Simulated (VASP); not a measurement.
Level of theory: PBE GGA, VASP's PBE PAW potentials (set 64) (plane waves; VASP 6.6.1).

The input files of a VASP run:

### KPOINTS
```
Automatic mesh
0
Gamma
10 10 10
0 0 0
```

INCAR:
```
! general
SYSTEM = LiH
PREC   = Accurate
ENCUT  = 600
LREAL  = F
LASPH  = T

! electronic loop
EDIFF  = 1E-7
NELM   = 100
ALGO   = Normal

! smearing
ISMEAR = 0
SIGMA  = 0.05

! functional
GGA    = PE

! ions
ISIF   = 2

! output
LWAVE  = F
LCHARG = F
```

File POSCAR:
```
LiH
3.9983740
  0.0000000000   0.4975000584   0.4975000584
  0.5000000587   0.0000000000   0.4975000584
  0.5000000587   0.4975000584   0.0000000000
Li H
1 1
Cart
  0.0000000000   0.0000000000   0.0000000000
  0.5000000587   0.4975000584   0.4975000584
```

POTCAR, in this order: Li_sv H (PBE.64 set). Program: vasp_std.

What VASP printed:

**OSZICAR**
```
       N       E                     dE             d eps       ncg     rms          rms(c)
DAV:   1    -0.109468786696E+01   -0.10947E+01   -0.16825E+03  1248   0.670E+02
DAV:   2    -0.622963378258E+01   -0.51349E+01   -0.50335E+01  1728   0.694E+01
DAV:   3    -0.636814871866E+01   -0.13851E+00   -0.13851E+00  1374   0.102E+01
DAV:   4    -0.637097433942E+01   -0.28256E-02   -0.28256E-02  1716   0.127E+00
DAV:   5    -0.637098964459E+01   -0.15305E-04   -0.15305E-04  1440   0.743E-02    0.289E+00
DAV:   6    -0.618705342162E+01    0.18394E+00   -0.15390E-01  1410   0.181E+00    0.145E+00
DAV:   7    -0.612488753447E+01    0.62166E-01   -0.20614E-01  1608   0.234E+00    0.223E-01
DAV:   8    -0.612674532443E+01   -0.18578E-02   -0.54596E-03  1452   0.667E-01    0.446E-02
DAV:   9    -0.612669052637E+01    0.54798E-04   -0.22694E-04  1776   0.928E-02    0.969E-03
DAV:  10    -0.612668694774E+01    0.35786E-05   -0.63281E-06  1422   0.232E-02    0.267E-03
DAV:  11    -0.612668613856E+01    0.80917E-06   -0.44622E-07  1806   0.535E-03    0.649E-04
DAV:  12    -0.612668487025E+01    0.12683E-05   -0.13062E-08   726   0.146E-03    0.824E-04
DAV:  13    -0.612668547916E+01   -0.60891E-06   -0.16290E-08   612   0.920E-04    0.429E-05
DAV:  14    -0.612668552338E+01   -0.44215E-07   -0.10888E-09   612   0.332E-04
   1 F= -.61266855E+01 E0= -.61266855E+01  d E =-.198132E-18
```

### OUTCAR
```
------------------------ aborting loop because EDIFF is reached ----------------------------------------
  FORCE on cell =-STRESS in cart. coord.  units (eV):
  Direction    XX          YY          ZZ          XY          YZ          ZX
  --------------------------------------------------------------------------------------
  Total        0.0131013      0.0499895      0.0499895      0.0000000      0.0000000     -0.0000000
  in kB        1.3267492      5.0623620      5.0623620      0.0000000      0.0000000     -0.0000000
  external PRESSURE =       3.8171578 kB  Pullay stress =       0.0000000 kB
  volume of cell :       15.82
      direct lattice vectors                 reciprocal lattice vectors
     0.000000000  1.989191299  1.989191299    -0.250101637  0.251358429  0.251358429
     1.999187235  0.000000000  1.989191299     0.250101637 -0.251358429  0.251358429
     1.999187235  1.989191299  0.000000000     0.250101637  0.251358429 -0.251358429
  FREE ENERGIE OF THE ION-ELECTRON SYSTEM (eV)
  ---------------------------------------------------
  free  energy   TOTEN  =        -6.1266855234 eV

  energy  without entropy=       -6.1266855234  energy(sigma->0) =       -6.12668552
```
(Selected blocks of OUTCAR.)

**OUTCAR**
```
 val. band max:        0.1866486817   @ k =   0.5000   0.5000   0.0000

 cond. band min:       3.0939853965   @ k =   0.0000   0.5000   0.5000


 Fermi energy:         0.4751044205

 k-point     1 :       0.0000    0.0000    0.0000
  band No.  band energies     occupation
      1     -44.0980      2.00000
      2      -5.3266      2.00000
      3      16.4865      0.00000
      4      18.2307      0.00000
      5      18.2307      0.00000
      6      18.2737      0.00000

 k-point     2 :       0.1000   -0.0000   -0.0000
  band No.  band energies     occupation
      1     -44.0933      2.00000
      2      -5.1492      2.00000
      3      14.9686      0.00000
      4      17.2550      0.00000
      5      17.8455      0.00000
      6      17.8538      0.00000

 k-point     3 :       0.2000   -0.0000   -0.0000
  band No.  band energies     occupation
      1     -44.0809      2.00000
      2      -4.6298      2.00000
      3      11.6559      0.00000
      4      15.9779      0.00000
      5      17.2013      0.00000
      6      17.2255      0.00000

 k-point     4 :       0.3000   -0.0000   -0.0000
  band No.  band energies     occupation
      1     -44.0655      2.00000
      2      -3.8288      2.00000
      3       8.4698      0.00000
      4      14.9186      0.00000
      5      16.8017      0.00000
      6      16.8564      0.00000

 k-point     5 :       0.4000   -0.0000   -0.0000
  band No.  band energies     occupation
      1     -44.0532      2.00000
      2      -2.9479      2.00000
      3       6.0868      0.00000
      4      14.2255      0.00000
      5      16.7319      0.00000
      6      16.8141      0.00000

 k-point     6 :       0.5000    0.0000    0.0000
  band No.  band energies     occupation
      1     -44.0486      2.00000
      2      -2.5060      2.00000
      3       5.1356      0.00000
      4      13.9860      0.00000
      5      16.7891      0.00000
      6      16.8858      0.00000
...
```

The compound is LiH in the rock salt structure. This cell was strained or had an atom moved on purpose.
